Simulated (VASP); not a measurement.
Output of a VASP run:

File OUTCAR:
```
 ion  position               nearest neighbor table
   1  0.500  0.500  0.483-   2 2.46   2 2.46   2 2.46   2 2.46   2 2.52   2 2.52   2 2.52   2 2.52
  LATTYP: Found a simple cubic cell.
 ALAT       =     2.8789744464
 Subroutine PRICEL returns:
 Original cell was already a primitive cell.
 Subroutine GETGRP returns: Found  8 space group operations
The static configuration has the point symmetry C_4v.
The dynamic configuration has the point symmetry C_4v.
 Subroutine INISYM returns: Found  8 space group operations
 Subroutine IBZKPT returns following result:
 Found    196 irreducible k-points:

 Following reciprocal coordinates:
            Coordinates               Weight
  0.000000  0.000000  0.000000      1.000000
  0.083333  0.000000  0.000000      4.000000
  0.000000  0.000000  0.083333      2.000000
  0.166667  0.000000  0.000000      4.000000
  0.000000  0.000000  0.166667      2.000000
  0.250000  0.000000  0.000000      4.000000
  0.000000  0.000000  0.250000      2.000000
  0.333333  0.000000  0.000000      4.000000
  0.000000  0.000000  0.333333      2.000000
  0.416667  0.000000  0.000000      4.000000
  0.000000  0.000000  0.416667      2.000000
  0.500000  0.000000  0.000000      2.000000
  0.000000  0.000000  0.500000      1.000000
  0.083333  0.083333  0.000000      4.000000
  0.000000  0.083333  0.083333      8.000000
  0.166667  0.083333  0.000000      8.000000
  0.000000  0.166667  0.083333      8.000000
  0.083333  0.000000  0.166667      8.000000
  0.250000  0.083333  0.000000      8.000000
  0.000000  0.250000  0.083333      8.000000
  0.083333  0.000000  0.250000      8.000000
  0.333333  0.083333  0.000000      8.000000
  0.000000  0.333333  0.083333      8.000000
  0.083333  0.000000  0.333333      8.000000
  0.416667  0.083333  0.000000      8.000000
  0.000000  0.416667  0.083333      8.000000
  0.083333  0.000000  0.416667      8.000000
  0.500000  0.083333  0.000000      4.000000
  0.000000  0.500000  0.083333      4.000000
  0.083333  0.000000  0.500000      4.000000
  0.166667  0.166667  0.000000      4.000000
  0.000000  0.166667  0.166667      8.000000
  0.250000  0.166667  0.000000      8.000000
  0.000000  0.250000  0.166667      8.000000
  0.166667  0.000000  0.250000      8.000000
  0.333333  0.166667  0.000000      8.000000
  0.000000  0.333333  0.166667      8.000000
  0.166667  0.000000  0.333333      8.000000
  0.416667  0.166667  0.000000      8.000000
  0.000000  0.416667  0.166667      8.000000
   k-points           NKPTS =    196   k-points in BZ     NKDIM =    196   number of bands    NBANDS=     15
   number of dos      NEDOS =    301   number of ions     NIONS =      2
   total plane-waves  NPLWV =  13824
   dimension x,y,z NGX =    24 NGY =   24 NGZ =   24
   dimension x,y,z NGXF=    48 NGYF=   48 NGZF=   48
   ions per type =               1   1
   PREC   = accura    normal or accurate (medium, high low for compatibility)
   ISTART =      0    job   : 0-new  1-cont  2-samecut
   ICHARG =      2    charge: 1-file 2-atom 10-const
   ISPIN  =      1    spin polarized calculation?
   LNONCOLLINEAR =      F non collinear calculations
   LSORBIT =      F    spin-orbit coupling
   INIWAV =      1    electr: 0-lowe 1-rand  2-diag
   ENCUT  =  480.0 eV  35.28 Ry    5.94 a.u.   5.14  5.14  5.14*2*pi/ulx,y,z
   NELM   =    100;   NELMIN=  2; NELMDL= -5     # of ELM steps
   EDIFF  = 0.1E-06   stopping-criterion for ELM
   LREAL  =      F    real-space projection
   NLSPLINE    = F    spline interpolate recip. space projectors
   LMAXMIX     =    4 max onsite mixed and CHGCAR
   VOSKOWN=      0    Vosko Wilk Nusair interpolation
   EDIFFG = 0.1E-05   stopping-criterion for IOM
   NSW    =      0    number of steps for IOM
   NBLOCK =      1;   KBLOCK =      1    inner block; outer block
   IBRION =     -1    ionic relax: 0-MD 1-quasi-New 2-CG
   NFREE  =      0    steps in history (QN), initial steepest desc. (CG)
...
```

**OSZICAR**
```
       N       E                     dE             d eps       ncg     rms          rms(c)
DAV:   1     0.955327307670E+02    0.95533E+02   -0.10363E+04  6248   0.249E+03
DAV:   2    -0.669575106954E+01   -0.10223E+03   -0.99981E+02  6097   0.348E+02
DAV:   3    -0.113779745565E+02   -0.46822E+01   -0.46667E+01  6937   0.794E+01
DAV:   4    -0.114487494578E+02   -0.70775E-01   -0.70703E-01  8042   0.912E+00
DAV:   5    -0.114504246822E+02   -0.16752E-02   -0.16752E-02  7295   0.120E+00    0.958E+00
DAV:   6    -0.125212932774E+02   -0.10709E+01   -0.22558E+01  6656   0.634E+01    0.115E+01
DAV:   7    -0.104935385176E+02    0.20278E+01   -0.93432E+00  6063   0.469E+01    0.174E+00
DAV:   8    -0.104780134985E+02    0.15525E-01   -0.24591E-01  6868   0.546E+00    0.666E-01
DAV:   9    -0.104714920365E+02    0.65215E-02   -0.21161E-02  8004   0.230E+00    0.142E-01
DAV:  10    -0.104712267467E+02    0.26529E-03   -0.68765E-04  7652   0.369E-01    0.708E-02
DAV:  11    -0.104712154233E+02    0.11323E-04   -0.10112E-04  8469   0.179E-01    0.152E-02
DAV:  12    -0.104712144337E+02    0.98956E-06   -0.70279E-06  9062   0.444E-02    0.332E-03
DAV:  13    -0.104712143338E+02    0.99902E-07   -0.49458E-07  7173   0.101E-02
   1 F= -.10471214E+02 E0= -.10471405E+02  d E =0.572145E-03
```

### OUTCAR
```
------------------------ aborting loop because EDIFF is reached ----------------------------------------
  FORCE on cell =-STRESS in cart. coord.  units (eV):
  Direction    XX          YY          ZZ          XY          YZ          ZX
  --------------------------------------------------------------------------------------
  Total        0.1298839      0.1298839      0.1037045      0.0000000      0.0000000      0.0000000
  in kB        8.7207253      8.7207253      6.9629745      0.0000000      0.0000000      0.0000000
  external PRESSURE =       8.1348084 kB  Pullay stress =       0.0000000 kB
  volume of cell :       23.86
      direct lattice vectors                 reciprocal lattice vectors
     2.878974446  0.000000000  0.000000000     0.347345910  0.000000000  0.000000000
     0.000000000  2.878974446  0.000000000     0.000000000  0.347345910  0.000000000
     0.000000000  0.000000000  2.878974446     0.000000000  0.000000000  0.347345910
 POSITION                                       TOTAL-FORCE (eV/Angst)
 -----------------------------------------------------------------------------------
      1.43949      1.43949      1.38949         0.000000     -0.000000      0.310520
      0.00000      0.00000      0.00000         0.000000      0.000000     -0.310520
 -----------------------------------------------------------------------------------
    total drift:                                0.000000     -0.000000     -0.000470
  FREE ENERGIE OF THE ION-ELECTRON SYSTEM (eV)
  ---------------------------------------------------
  free  energy   TOTEN  =       -10.4712143338 eV

  energy  without entropy=      -10.4717864793  energy(sigma->0) =      -10.47140505
```
(Selected blocks of OUTCAR.)

POSCAR:
```
CoGa
1
    2.8789744464     0.0000000000    -0.0000000000
   -0.0000000000     2.8789744464    -0.0000000000
    0.0000000000    -0.0000000000     2.8789744464
Ga Co
1 1
Direct
  0.5000000000   0.5000000000   0.4826327045
  0.0000000000   0.0000000000   0.0000000000
```

**Question.** Write an INCAR and KPOINTS that could have produced this output.

**Answer.** Several could match; the one computed here: the input of the run itself, PBE GGA, plane waves, VASP's PBE PAW potentials (set 64).

KPOINTS:
```
K-points
0
G
 12 12 12
0 0 0
```

INCAR:
```
SYSTEM = CoGa
PREC = Accurate
ENCUT = 480
EDIFF = 1E-7
NELM = 100
ALGO = Normal
LREAL = .FALSE.
LASPH = .TRUE.
ISMEAR = 1
SIGMA = 0.1
GGA = PE
LMAXMIX = 4
LWAVE = .FALSE.
LCHARG = .FALSE.
ISIF = 2
```

POTCAR, in this order: Ga_d Co (PBE.64 set). Program: vasp_std.

The compound is CoGa in the CsCl type structure. This cell was strained or had an atom moved on purpose. The run is not spin-polarised, so no magnetic state was tried.
